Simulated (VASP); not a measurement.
# Be3Se2S (P3m1) in VASP: notebook

Runs on Be3Se2S. Level: PBE. Tasks: relaxation of cell and atoms.

All numbers are computed with VASP 6.6.1; they aren't measurements. Logs are shortened: lines on timing, memory, paths and dates and some standing lists are left out, and cuts for length are marked.

**1. The crystal as given**

Symmetry: P3m1, No. 156, trigonal system. Conventional cell: a = 5.173 Å, b = 5.173 Å, c = 4.381 Å, α = 90.00°, β = 90.00°, γ = 120.00°. Be (site symmetry m) has 2 Be at 1.69 Å as nearest neighbours. Se (site symmetry 3m) has 2 Se at 2.07 to 2.31 Å as nearest neighbours. Se (site symmetry 3m) has 2 Se at 2.07 to 2.31 Å as nearest neighbours. S (site symmetry 3m) has 3 Be at 2.05 Å as nearest neighbours.

The cell was built by a generator and needn't be a form met in nature.

**2. Relaxation of cell and atoms, PBE**

INCAR reads:

```
SYSTEM = Be3Se2S
  ALGO = Fast
  EDIFF = 1E-4
  EDIFFG = -0.08
  ENCUT = 520
  GGA = PE
  IBRION = 2
  ISIF = 3
  ISMEAR = 0
  LASPH = .TRUE.
  LCHARG = .FALSE.
  LREAL = .FALSE.
  LWAVE = .FALSE.
  NELM = 60
  NSW = 24
  PREC = Normal
  SIGMA = 0.15
```

KPOINTS reads:

```
k-points
0
G
  3 3 3
  0 0 0
```

POSCAR reads:

```
Be3Se2S
1.0
    5.1732920200      0.0000000000      0.0000000000
   -2.5866460100      4.4802023100      0.0000000000
    0.0000000000      0.0000000000      4.3809500800
Be Se S
3 2 1
Direct
    0.2245025000      0.7754975000      0.3736556500
    0.2245025000      0.4490050000      0.3736556500
    0.5509950000      0.7754975000      0.3736556500
    0.6666666700      0.3333333300      0.1244307800
    0.6666666700      0.3333333300      0.5980223200
    0.0000000000      0.0000000000      0.4687997400
```

Potentials or basis: VASP PAW PBE potentials, release 64 (Be, Se, S).

Started as:

```bash
$ cat potpaw_PBE.64/Be/POTCAR potpaw_PBE.64/Se/POTCAR potpaw_PBE.64/S/POTCAR > POTCAR
$ mpirun -np 1 vasp_std > vasp.out
```

OUTCAR:

```text
SYSTEM = Be3Se2S
   EDIFF = 1E-4
   EDIFFG = -0.08
   ENCUT = 520
   GGA = PE
   IBRION = 2
   ISIF = 3
   ISMEAR = 0
   LASPH = .TRUE.
   LREAL = .FALSE.
   NELM = 60
   NSW = 24
   PREC = Normal

 ion  position               nearest neighbor table
   1  0.225  0.775  0.374-   2 1.69   3 1.69   6 2.05
   2  0.225  0.449  0.374-   1 1.69   3 1.69   6 2.05
   3  0.551  0.775  0.374-   2 1.69   1 1.69   6 2.05
   4  0.667  0.333  0.124-   5 2.07   5 2.31
   5  0.667  0.333  0.598-   4 2.07   4 2.31
   6  0.000  0.000  0.469-   2 2.05   1 2.05   3 2.05

  LATTYP: Found a hexagonal cell.
 ALAT       =     5.1732920200
 C/A-ratio  =     0.8468398967

  Lattice vectors:

 A1 = (   5.1732920200,   0.0000000000,   0.0000000000)
 A2 = (  -2.5866460100,   4.4802023100,   0.0000000000)
 A3 = (   0.0000000000,   0.0000000000,   4.3809500800)

Analysis of symmetry for initial positions (statically):
=====================================================================
 Subroutine PRICEL returns:
 Original cell was already a primitive cell.

 Routine SETGRP: Setting up the symmetry group for a
 hexagonal supercell.

 Subroutine GETGRP returns: Found  6 space group operations
 (whereof  6 operations were pure point group operations)
 out of a pool of 24 trial point group operations.

The static configuration has the point symmetry C_3v.

Analysis of symmetry for dynamics (positions and initial velocities):
=====================================================================
 Subroutine PRICEL returns:
 Original cell was already a primitive cell.

 Routine SETGRP: Setting up the symmetry group for a
 hexagonal supercell.

 Subroutine GETGRP returns: Found  6 space group operations
 (whereof  6 operations were pure point group operations)
 out of a pool of 24 trial point group operations.

The dynamic configuration has the point symmetry C_3v.

 Subroutine INISYM returns: Found  6 space group operations
 (whereof  6 operations are pure point group operations),
 and found     1 'primitive' translations

----------------------------------------------------------------------------------------

                                     Primitive cell

  volume of cell :     101.5390

  direct lattice vectors                    reciprocal lattice vectors
     5.173292020  0.000000000  0.000000000     0.193300513  0.111602103  0.000000000
    -2.586646010  4.480202310  0.000000000     0.000000000  0.223204206  0.000000000
     0.000000000  0.000000000  4.380950080     0.000000000  0.000000000  0.228260989

  length of vectors
     5.173292020  5.173292020  4.380950080     0.223204206  0.223204206  0.228260989

  position of ions in fractional coordinates (direct lattice)
     0.224502500  0.775497500  0.373655650
     0.224502500  0.449005000  0.373655650
     0.550995000  0.775497500  0.373655650
     0.666666670  0.333333330  0.124430780
     0.666666670  0.333333330  0.598022320
     0.000000000  0.000000000  0.468799740

  ion indices of the primitive-cell ions
   primitive index   ion index
                 1           1
                 2           2
                 3           3
                 4           4
                 5           5
                 6           6

----------------------------------------------------------------------------------------

 KPOINTS: k-points

Automatic generation of k-mesh.
 Grid dimensions read from file:
 generate k-points for:    3    3    3

 Generating k-lattice:

  Cartesian coordinates                     Fractional coordinates (reciprocal lattice)
     0.064433504  0.037200701  0.000000000     0.333333333  0.000000000  0.000000000
     0.000000000  0.074401402  0.000000000     0.000000000  0.333333333  0.000000000
     0.000000000  0.000000000  0.076086996     0.000000000  0.000000000  0.333333333

  Length of vectors
     0.074401402  0.074401402  0.076086996

  Shift w.r.t. Gamma in fractional coordinates (k-lattice)
     0.000000000  0.000000000  0.000000000

 Subroutine IBZKPT returns following result:
 ===========================================

 Found      7 irreducible k-points:

 Following reciprocal coordinates:
            Coordinates               Weight
  0.000000  0.000000  0.000000      1.000000
  0.333333 -0.000000  0.000000      6.000000
  0.333333  0.333333  0.000000      2.000000
  0.000000  0.000000  0.333333      2.000000
  0.333333 -0.000000  0.333333      6.000000
  0.000000  0.333333  0.333333      6.000000
  0.333333  0.333333  0.333333      4.000000
   k-points           NKPTS =      7   k-points in BZ     NKDIM =      7   number of bands    NBANDS=     16
   number of dos      NEDOS =    301   number of ions     NIONS =      6
   total plane-waves  NPLWV =  21600
   dimension x,y,z NGX =    30 NGY =   30 NGZ =   24
   dimension x,y,z NGXF=    60 NGYF=   60 NGZF=   48
   ions per type =               3   2   1
   NGX,Y,Z   is equivalent  to a cutoff of   9.64,  9.64,  9.11 a.u.
   NGXF,Y,Z  is equivalent  to a cutoff of  19.28, 19.28, 18.21 a.u.
 SYSTEM =  Be3Se2S
   PREC   = normal    normal or accurate (medium, high low for compatibility)
   ISTART =      0    job   : 0-new  1-cont  2-samecut
   ICHARG =      2    charge: 1-file 2-atom 10-const
   ISPIN  =      1    spin polarized calculation?
   LNONCOLLINEAR =      F non collinear calculations
   LSORBIT =      F    spin-orbit coupling
   LASPH  =      T    aspherical Exc in radial PAW
   ENCUT  =  520.0 eV  38.22 Ry    6.18 a.u.   9.62  9.62  8.15*2*pi/ulx,y,z
   NELM   =     60;   NELMIN=  2; NELMDL= -5     # of ELM steps
   EDIFF  = 0.1E-03   stopping-criterion for ELM
   LREAL  =      F    real-space projection
   EDIFFG = -.8E-01   stopping-criterion for IOM
   NSW    =     24    number of steps for IOM
   IBRION =      2    ionic relax: 0-MD 1-quasi-New 2-CG
   NFREE  =      1    steps in history (QN), initial steepest desc. (CG)
   ISIF   =      3    stress and relaxation
   ISYM   =      2    0-nonsym 1-usesym 2-fastsym
   POTIM  = 0.5000    time-step for ionic-motion
   TEBEG  =    0.0;   TEEND  =   0.0 temperature during run
   PSTRESS=    0.0 pullay stress
   NELECT =      24.0000    total number of electrons
   NUPDOWN=      -1.0000    fix difference up-down
   EMIN   =  10.00;   EMAX   =-10.00  energy-range for DOS
   EFERMI =   0.00;   METHOD = LEGACY
   ISMEAR =     0;   SIGMA  =   0.15  broadening in eV -4-tet -1-fermi 0-gaus
   EFERMI_NEDOS =   21; number of points for ismear=-14 and -15
   IALGO  =     68    algorithm
   IMIX   =      4    mixing-type and parameters
     AMIX     =   0.40;   BMIX     =  1.00
     AMIX_MAG =   1.60;   BMIX_MAG =  1.00
  volume/ion in A,a.u.               =      16.92       114.20
  Fermi-wavevector in a.u.,A,eV,Ry     =   1.012203  1.912786 13.939915  1.024555
  Thomas-Fermi vector in A             =   2.145298
   LORBIT       =      0    0 simple, 1 ext, 2 COOP (PROOUT), +10 PAW based schemes
   GGA     = PE    functional components
   LHFCALC =     F    Hartree Fock is set to
   AEXX    =    0.0000 exact exchange contribution
   IVDW    =     0    specifies the selected vdW correction
   LEPSILON=     F    determine dielectric tensor
   LRPA    =     F    only Hartree local field effects (RPA)
 conjugate gradient relaxation of ions
 non-spin polarized calculation
 RMM-DIIS sequential band-by-band and
 Gauss-broadening in eV      SIGMA  =   0.15
  energy-cutoff  :      520.00
  volume of cell :      101.54
 maximum number of plane-waves:      2765
   NGX = 19   NGY = 19   NGZ = 17

--------------------------------------- Ionic step        1  -------------------------------------------

 number of electron      23.9999997 magnetization

 Free energy of the ion-electron system (eV)
  ---------------------------------------------------
  ext. energy  EPLUGINS =         0.00000000
  ---------------------------------------------------
  free energy    TOTEN  =       -17.11173537 eV

  energy without entropy =      -17.08999189  energy(sigma->0) =      -17.10086363

 E-fermi :   4.6762     XC(G=0):  -9.1521

 val. band max:        4.3919126876   @ k =   0.0000   0.0000   0.0000
 cond. band min:       4.7021177233   @ k =   0.0000   0.0000   0.3333
 fundamental gap:      0.3102050357
 Fermi energy:         4.6761900724

 k-point     1 :       0.0000    0.0000    0.0000
  band No.  band energies     occupation
      1     -13.0985      2.00000
      2      -8.7609      2.00000
      3      -5.3863      2.00000
      4      -4.2862      2.00000
      5      -2.3300      2.00000
      6      -2.3300      2.00000
[... 8 lines left out ...]
     15       6.2782      0.00000
     16       7.8414      0.00000
[... 225 lines left out ...]
  FREE ENERGIE OF THE ION-ELECTRON SYSTEM (eV)
  ---------------------------------------------------
  free  energy   TOTEN  =       -21.4512837288 eV

  energy  without entropy=      -21.4512832378  energy(sigma->0) =      -21.45128348

[... ionic steps 4 to 12 ...]

--------------------------------------- Ionic step       13  -------------------------------------------

 number of electron      24.0000003 magnetization

------------------------ aborting loop because EDIFF is reached ----------------------------------------

  FORCE on cell =-STRESS in cart. coord.  units (eV):
  Direction    XX          YY          ZZ          XY          YZ          ZX
  --------------------------------------------------------------------------------------
  -------------------------------------------------------------------------------------
  Total       -0.2212932     -0.2212932      0.0098767      0.0000000      0.0000000      0.0000000
  in kB       -2.7503851     -2.7503851      0.1227550      0.0000000      0.0000000      0.0000000
  external PRESSURE =      -1.7926717 kB  Pullay stress =       0.0000000 kB
[... 65 lines left out ...]
  energy  without entropy=      -21.7577965650  energy(sigma->0) =      -21.75779657

--------------------------------------- Ionic step       15  -------------------------------------------

 number of electron      24.0000000 magnetization

 Free energy of the ion-electron system (eV)
  ---------------------------------------------------
  ext. energy  EPLUGINS =         0.00000000
  ---------------------------------------------------
  free energy    TOTEN  =       -21.75820700 eV

  energy without entropy =      -21.75820700  energy(sigma->0) =      -21.75820700

 E-fermi :   2.7721     XC(G=0):  -8.1661

 val. band max:        2.1145798431   @ k =   0.3333   0.3333   0.0000
 cond. band min:       3.4444299492   @ k =   0.3333  -0.0000   0.3333
 fundamental gap:      1.3298501061
 Fermi energy:         2.7720712352

 k-point     1 :       0.0000    0.0000    0.0000
  band No.  band energies     occupation
      1     -12.4430      2.00000
      2     -10.6661      2.00000
      3      -8.4541      2.00000
      4      -3.8244      2.00000
      5      -3.0815      2.00000
      6      -3.0815      2.00000
[... 8 lines left out ...]
     15       4.6060      0.00000
     16       6.1246      0.00000
[... 145 lines left out ...]
  FREE ENERGIE OF THE ION-ELECTRON SYSTEM (eV)
  ---------------------------------------------------
  free  energy   TOTEN  =       -21.7582069995 eV

  energy  without entropy=      -21.7582069994  energy(sigma->0) =      -21.75820700

 reached required accuracy - stopping structural energy minimisation
```

Run time: 61 s. Hardware: 1 thread of Intel Xeon Platinum 8488C (Sapphire Rapids), shared host; peak memory 0.16 GiB.

Results:

- Free energy: -21.7582 eV
- Relaxed volume: 21.42 Å³/atom
- Relaxed cell: a = 5.344 Å, b = 5.344 Å, c = 5.196 Å, α = 90.00°, β = 90.00°, γ = 120.00°
- Space group after relaxing (to 0.05 Å): P3m1 (No. 156)
- Energy gained by relaxing: 774.4 meV/atom
- Ionic steps: 15
- Pressure after relaxing: -0.1 GPa
- Largest force after relaxing: 0.067 eV/Å
- Band gap on the k mesh: 1.33 eV, indirect (least direct gap 1.71 eV)

Forces on the atoms (eV/Å):
```
Be  -0.018  0.010 -0.024
Be   0.000 -0.021 -0.024
Be   0.018  0.010 -0.024
Se   0.000  0.000  0.042
Se   0.000  0.000 -0.036
S    0.000  0.000  0.067
```

Step by step:
```csv
step,energy change (eV),largest force (eV/Å),pressure (GPa),volume (Å³)
1,0.0000,8.0627,23.38,101.54
2,-2.9156,4.7698,3.81,141.04
3,-4.3395,1.8839,4.23,121.63
4,-4.3380,1.9271,4.27,122.39
5,-4.5907,0.2542,-1.66,133.09
6,-4.6009,0.3418,-0.79,130.82
7,-4.6007,0.3612,-0.67,130.64
8,-4.6151,0.2871,-0.17,129.09
9,-4.6237,0.2598,0.93,126.38
10,-4.6326,0.1668,0.65,126.74
11,-4.6354,0.1896,0.43,127.08
12,-4.6432,0.1024,0.12,128.09
13,-4.6449,0.0843,-0.18,128.91
14,-4.6461,0.0836,-0.16,128.72
15,-4.6465,0.0666,-0.10,128.51
```

Final structure:
```yaml
crystal:
  lattice:
    - [5.34431, 0.00000, 0.00000]
    - [-2.67215, 4.62830, 0.00000]
    - [0.00000, 0.00000, 5.19550]
  atoms:
    - { symbol: Be, position: [0.20026, 0.79974, 0.36822] }
    - { symbol: Be, position: [0.20026, 0.40051, 0.36822] }
    - { symbol: Be, position: [0.59949, 0.79974, 0.36822] }
    - { symbol: Se, position: [0.66667, 0.33333, 0.11661] }
    - { symbol: Se, position: [0.66667, 0.33333, 0.60611] }
    - { symbol: S, position: [0.00000, 0.00000, 0.48483] }
```

Levels at points of the mesh, in eV from the valence-band top:
| k point | band 10 | band 11 | band 12 | band 13 | band 14 | band 15 |
| --- | --- | --- | --- | --- | --- | --- |
| (0.00, 0.00, 0.00) | -2.68 | -0.29 | -0.29 | 2.03 | 2.49 | 2.49 |

Caveat: the k mesh is coarse (spacing up to 0.48 Å⁻¹), so the values aren't converged; the volume moved by over 15 % at a fixed basis, so the end points are rough; an odd mesh through Γ misses points on the zone boundary, where band edges often lie; the relaxation stopped at a loose force limit of 0.08 eV/Å, so its end isn't a converged minimum.

(Continued in part 2 of 2.)
